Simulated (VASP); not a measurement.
# MoSeS in VASP: single point with r2SCAN

Aim: the single point of MoSeS with r2SCAN.

All numbers are computed with VASP 6.6.1; they aren't measurements. Logs are shortened: lines on timing, memory, paths and dates and some standing lists are left out, and cuts for length are marked.

## 1. The cell of the first run

The cell holds a sheet with vacuum, 3 atoms: a = 3.250 Å, b = 3.250 Å, c = 30.200 Å, α = 90.00°, β = 90.00°, γ = 120.00°.

## 2. Single point, r2SCAN

Contents of POSCAR:

```
MoSeS
1.0
    3.2497598010      0.0000000000      0.0000000000
   -1.6248799005      2.8143745439      0.0000000000
    0.0000000000      0.0000000000     30.1999999990
S Mo Se
1 1 1
Direct
    0.6666666667      0.3333333333      0.2318389761
    0.3333333333      0.6666666667      0.2821469143
    0.6666666667      0.3333333333      0.3380008645
```

Contents of INCAR.step1:

```
PREC = Accurate
ENCUT = 440
ISMEAR = 0
SIGMA = 0.03
LREAL = False
LASPH = True
NELM = 120
LDIPOL = True
IDIPOL = 3
DIPOL = 0.5 0.5 0.284
NBANDS = 20
GGA = PE
ALGO = Normal
EDIFF = 1E-5
LWAVE = True
LCHARG = False
GGA_COMPAT = False
NELMDL = -8
```

Contents of INCAR.step2:

```
PREC = Accurate
ENCUT = 440
EDIFF = 1E-6
ISMEAR = 0
SIGMA = 0.03
LREAL = False
LASPH = True
NELM = 120
ALGO = Normal
ISIF = 2
LWAVE = False
LCHARG = False
LDIPOL = True
IDIPOL = 3
DIPOL = 0.5 0.5 0.284
METAGGA = R2SCAN
LMIXTAU = True
NBANDS = 20
ISTART = 1
GGA_COMPAT = False
```

Contents of KPOINTS:

```
Automatic mesh
0
Gamma
  12 12 1
```

Potentials or basis: VASP PAW PBE potentials, release 64 (S, Mo_sv, Se).

On the command line:

```console
cat potpaw_PBE.64/S/POTCAR potpaw_PBE.64/Mo_sv/POTCAR potpaw_PBE.64/Se/POTCAR > POTCAR
cp INCAR.step1 INCAR
mpirun -np 1 vasp_std > vasp.out
cp INCAR.step2 INCAR
mpirun -np 1 vasp_std > vasp.out
```

OUTCAR:

```text
PREC = Accurate
   ENCUT = 440
   EDIFF = 1E-6
   ISMEAR = 0
   LREAL = False
   LASPH = True
   NELM = 120
   ISIF = 2
   METAGGA = R2SCAN
   ISTART = 1

 ion  position               nearest neighbor table
   1  0.667  0.333  0.232-   2 2.41   2 2.41   2 2.41
   2  0.333  0.667  0.282-   1 2.41   1 2.41   1 2.41   3 2.52   3 2.52   3 2.52
   3  0.667  0.333  0.338-   2 2.52   2 2.52   2 2.52

  LATTYP: Found a hexagonal cell.
 ALAT       =     3.2497598010
 C/A-ratio  =     9.2929945129

  Lattice vectors:

 A1 = (   3.2497598010,   0.0000000000,   0.0000000000)
 A2 = (  -1.6248799005,   2.8143745439,   0.0000000000)
 A3 = (   0.0000000000,   0.0000000000,  30.1999999990)

Analysis of symmetry for initial positions (statically):
=====================================================================
 Subroutine PRICEL returns:
 Original cell was already a primitive cell.

 Routine SETGRP: Setting up the symmetry group for a
 hexagonal supercell.

 Subroutine GETGRP returns: Found  6 space group operations
 (whereof  6 operations were pure point group operations)
 out of a pool of 24 trial point group operations.

The static configuration has the point symmetry C_3v.

Analysis of symmetry for dynamics (positions and initial velocities):
=====================================================================
 Subroutine PRICEL returns:
 Original cell was already a primitive cell.

 Routine SETGRP: Setting up the symmetry group for a
 hexagonal supercell.

 Subroutine GETGRP returns: Found  6 space group operations
 (whereof  6 operations were pure point group operations)
 out of a pool of 24 trial point group operations.

The dynamic configuration has the point symmetry C_3v.

 Subroutine INISYM returns: Found  6 space group operations
 (whereof  6 operations are pure point group operations),
 and found     1 'primitive' translations

----------------------------------------------------------------------------------------

                                     Primitive cell

  volume of cell :     276.2104

  direct lattice vectors                    reciprocal lattice vectors
     3.249759801  0.000000000  0.000000000     0.307715050  0.177659367  0.000000000
    -1.624879901  2.814374544  0.000000000     0.000000000  0.355318734  0.000000000
     0.000000000  0.000000000 30.199999999     0.000000000  0.000000000  0.033112583

  length of vectors
     3.249759801  3.249759801 30.199999999     0.355318734  0.355318734  0.033112583

  position of ions in fractional coordinates (direct lattice)
     0.666666667  0.333333333  0.231838976
     0.333333333  0.666666667  0.282146914
     0.666666667  0.333333333  0.338000865

  ion indices of the primitive-cell ions
   primitive index   ion index
                 1           1
                 2           2
                 3           3

----------------------------------------------------------------------------------------

 KPOINTS: Automatic mesh

Automatic generation of k-mesh.
 Grid dimensions read from file:
 generate k-points for:   12   12    1

 Generating k-lattice:

  Cartesian coordinates                     Fractional coordinates (reciprocal lattice)
     0.025642921  0.014804947  0.000000000     0.083333333  0.000000000  0.000000000
     0.000000000  0.029609895  0.000000000     0.000000000  0.083333333  0.000000000
     0.000000000  0.000000000  0.033112583     0.000000000  0.000000000  1.000000000

  Length of vectors
     0.029609895  0.029609895  0.033112583

  Shift w.r.t. Gamma in fractional coordinates (k-lattice)
     0.000000000  0.000000000  0.000000000

 Subroutine IBZKPT returns following result:
 ===========================================

 Found     19 irreducible k-points:

 Following reciprocal coordinates:
            Coordinates               Weight
  0.000000  0.000000  0.000000      1.000000
  0.083333 -0.000000  0.000000      6.000000
  0.166667  0.000000  0.000000      6.000000
  0.250000 -0.000000  0.000000      6.000000
  0.333333  0.000000  0.000000      6.000000
  0.416667 -0.000000  0.000000      6.000000
[... 11 lines left out ...]
  0.333333  0.250000  0.000000     12.000000
  0.333333  0.333333  0.000000      2.000000
   k-points           NKPTS =     19   k-points in BZ     NKDIM =     19   number of bands    NBANDS=     20
   number of dos      NEDOS =    301   number of ions     NIONS =      3
   total plane-waves  NPLWV = 120960
   dimension x,y,z NGX =    24 NGY =   24 NGZ =  210
   dimension x,y,z NGXF=    48 NGYF=   48 NGZF=  420
   ions per type =               1   1   1
   NGX,Y,Z   is equivalent  to a cutoff of  12.28, 12.28, 11.56 a.u.
   NGXF,Y,Z  is equivalent  to a cutoff of  24.56, 24.56, 23.12 a.u.
 SYSTEM =  unknown system
   PREC   = accura    normal or accurate (medium, high low for compatibility)
   ISTART =      1    job   : 0-new  1-cont  2-samecut
   ICHARG =      0    charge: 1-file 2-atom 10-const
   ISPIN  =      1    spin polarized calculation?
   LNONCOLLINEAR =      F non collinear calculations
   LSORBIT =      F    spin-orbit coupling
   LASPH  =      T    aspherical Exc in radial PAW
   ENCUT  =  440.0 eV  32.34 Ry    5.69 a.u.   5.56  5.56 51.65*2*pi/ulx,y,z
   NELM   =    120;   NELMIN=  2; NELMDL=  0     # of ELM steps
   EDIFF  = 0.1E-05   stopping-criterion for ELM
   LREAL  =      F    real-space projection
   EDIFFG = 0.1E-04   stopping-criterion for IOM
   NSW    =      0    number of steps for IOM
   IBRION =     -1    ionic relax: 0-MD 1-quasi-New 2-CG
   NFREE  =      0    steps in history (QN), initial steepest desc. (CG)
   ISIF   =      2    stress and relaxation
   ISYM   =      2    0-nonsym 1-usesym 2-fastsym
   POTIM  = 0.5000    time-step for ionic-motion
   TEBEG  =    0.0;   TEEND  =   0.0 temperature during run
   PSTRESS=    0.0 pullay stress
   NELECT =      26.0000    total number of electrons
   NUPDOWN=      -1.0000    fix difference up-down
   EMIN   =  10.00;   EMAX   =-10.00  energy-range for DOS
   EFERMI =   0.00;   METHOD = LEGACY
   ISMEAR =     0;   SIGMA  =   0.03  broadening in eV -4-tet -1-fermi 0-gaus
   EFERMI_NEDOS =   21; number of points for ismear=-14 and -15
   IALGO  =     38    algorithm
   IMIX   =      4    mixing-type and parameters
     AMIX     =   0.40;   BMIX     =  1.00
     AMIX_MAG =   1.60;   BMIX_MAG =  1.00
  volume/ion in A,a.u.               =      92.07       621.32
  Fermi-wavevector in a.u.,A,eV,Ry     =   0.744708  1.407294  7.545651  0.554590
  Thomas-Fermi vector in A             =   1.840123
   LORBIT       =      0    0 simple, 1 ext, 2 COOP (PROOUT), +10 PAW based schemes
   METAGGA = R2SCAN    functional components
   LHFCALC =     F    Hartree Fock is set to
   AEXX    =    0.0000 exact exchange contribution
   IVDW    =     0    specifies the selected vdW correction
   LEPSILON=     F    determine dielectric tensor
   LRPA    =     F    only Hartree local field effects (RPA)
 non-spin polarized calculation
 Gauss-broadening in eV      SIGMA  =   0.03
  energy-cutoff  :      440.00
  volume of cell :      276.21
 maximum number of plane-waves:      5871
 NGX is ok and might be reduce to    24
   NGX = 11   NGY = 11   NGZ =103

 number of electron      26.0000002 magnetization

 dipolmoment           0.000000      0.000000     -0.036206 electrons x Angstroem

 Free energy of the ion-electron system (eV)
  ---------------------------------------------------
  ext. energy  EPLUGINS =         0.00000000
  ---------------------------------------------------
  free energy    TOTEN  =       -50.92070179 eV

  energy without entropy =      -50.92070179  energy(sigma->0) =      -50.92070179

 E-fermi :  -2.9819     XC(G=0):  -2.5951

 val. band max:       -3.3159495830   @ k =   0.0000   0.0000   0.0000
 cond. band min:      -1.7302146326   @ k =   0.3333   0.3333   0.0000
 fundamental gap:      1.5857349504
 Fermi energy:        -2.9819244912

 k-point     1 :       0.0000    0.0000    0.0000
  band No.  band energies     occupation
      1     -66.1404      2.00000
      2     -39.5578      2.00000
      3     -39.3732      2.00000
      4     -39.3732      2.00000
      5     -18.2188      2.00000
      6     -16.8529      2.00000
[... 12 lines left out ...]
     19       2.4640      0.00000
     20       2.7817      0.00000

 k-point     2 :       0.0833   -0.0000    0.0000
  band No.  band energies     occupation
      1     -66.1383      2.00000
      2     -39.5532      2.00000
      3     -39.3955      2.00000
      4     -39.3783      2.00000
      5     -18.1165      2.00000
      6     -16.8057      2.00000
[... 12 lines left out ...]
     19       2.6120      0.00000
     20       2.9395      0.00000

 k-point     3 :       0.1667    0.0000    0.0000
  band No.  band energies     occupation
      1     -66.1325      2.00000
      2     -39.5407      2.00000
      3     -39.4558      2.00000
      4     -39.3921      2.00000
      5     -17.8245      2.00000
      6     -16.6719      2.00000
[... 12 lines left out ...]
     19       3.0135      0.00000
     20       3.3380      0.00000

 k-point     4 :       0.2500   -0.0000    0.0000
  band No.  band energies     occupation
      1     -66.1245      2.00000
      2     -39.5373      2.00000
      3     -39.5236      2.00000
      4     -39.4108      2.00000
      5     -17.3890      2.00000
      6     -16.4763      2.00000
[... 314 lines left out ...]
 k-point    18 :       0.3333    0.2500    0.0000
  band No.  band energies     occupation
      1     -66.1057      2.00000
      2     -39.6418      2.00000
      3     -39.5417      2.00000
      4     -39.4829      2.00000
      5     -16.1210      2.00000
      6     -15.9083      2.00000
[... 12 lines left out ...]
     19       5.0203      0.00000
     20       6.2898      0.00000

 k-point    19 :       0.3333    0.3333    0.0000
  band No.  band energies     occupation
      1     -66.1046      2.00000
      2     -39.6184      2.00000
      3     -39.5787      2.00000
      4     -39.4806      2.00000
      5     -16.0403      2.00000
      6     -15.8669      2.00000
[... 12 lines left out ...]
     19       4.3740      0.00000
     20       6.6962      0.00000

------------------------ aborting loop because EDIFF is reached ----------------------------------------

 vacuum level on the upper side and lower side of the slab       (xc-potential included)        -0.356         0.345

  FORCE on cell =-STRESS in cart. coord.  units (eV):
  Direction    XX          YY          ZZ          XY          YZ          ZX
  --------------------------------------------------------------------------------------
  -------------------------------------------------------------------------------------
  Total        0.0314507      0.0314507      0.0348895     -0.0000000      0.0000000      0.0000000
  in kB        0.1824320      0.1824320      0.2023790     -0.0000000      0.0000000      0.0000000
  external PRESSURE =       0.1890810 kB  Pullay stress =       0.0000000 kB

 VOLUME and BASIS-vectors are now :
 -----------------------------------------------------------------------------
  energy-cutoff  :      440.00
  volume of cell :      276.21
      direct lattice vectors                 reciprocal lattice vectors
     3.249759801  0.000000000  0.000000000     0.307715050  0.177659367  0.000000000
    -1.624879901  2.814374544  0.000000000     0.000000000  0.355318734  0.000000000
     0.000000000  0.000000000 30.199999999     0.000000000  0.000000000  0.033112583

 POSITION                                       TOTAL-FORCE (eV/Angst)
 -----------------------------------------------------------------------------------
      1.62488      0.93812      7.00154        -0.000000      0.000000     -0.004600
     -0.00000      1.87625      8.52084        -0.000000     -0.000000     -0.041843
      1.62488      0.93812     10.20763         0.000000     -0.000000      0.046443
 -----------------------------------------------------------------------------------
    total drift:                                0.000001     -0.000000      0.000052

  FREE ENERGIE OF THE ION-ELECTRON SYSTEM (eV)
  ---------------------------------------------------
  free  energy   TOTEN  =       -50.9207017915 eV

  energy  without entropy=      -50.9207017915  energy(sigma->0) =      -50.92070179

 vacuum level on the upper side and lower side of the slab         2.138         2.854
```

It took 3.9 min on 1 thread of Intel Xeon 8481C, shared host; peak memory 0.44 GiB.

What came out:

| Quantity | Value |
| --- | --- |
| Free energy | -50.9207 eV |
| Largest force | 0.046 eV/Å |
| Band gap on the k mesh | 1.59 eV (least direct gap 1.65 eV) |

Forces in eV/Å, atoms in the order of the input:
```
S    0.000  0.000 -0.005
Mo   0.000  0.000 -0.042
Se   0.000  0.000  0.046
```

Levels at points of the mesh, in eV from the valence-band top:
| k point | band 10 | band 11 | band 12 | band 13 | band 14 | band 15 | band 16 | band 17 |
| --- | --- | --- | --- | --- | --- | --- | --- | --- |
| (0.00, 0.00, 0.00) | -2.01 | -1.40 | -1.40 | 0.00 | 2.93 | 2.93 | 3.26 | 3.26 |
| (0.50, 0.00, 0.00) | -3.23 | -2.02 | -0.95 | -0.68 | 2.15 | 2.60 | 3.97 | 4.39 |

Caveat: the PAW data sets were made with another functional, which shifts forces and pressure a little.
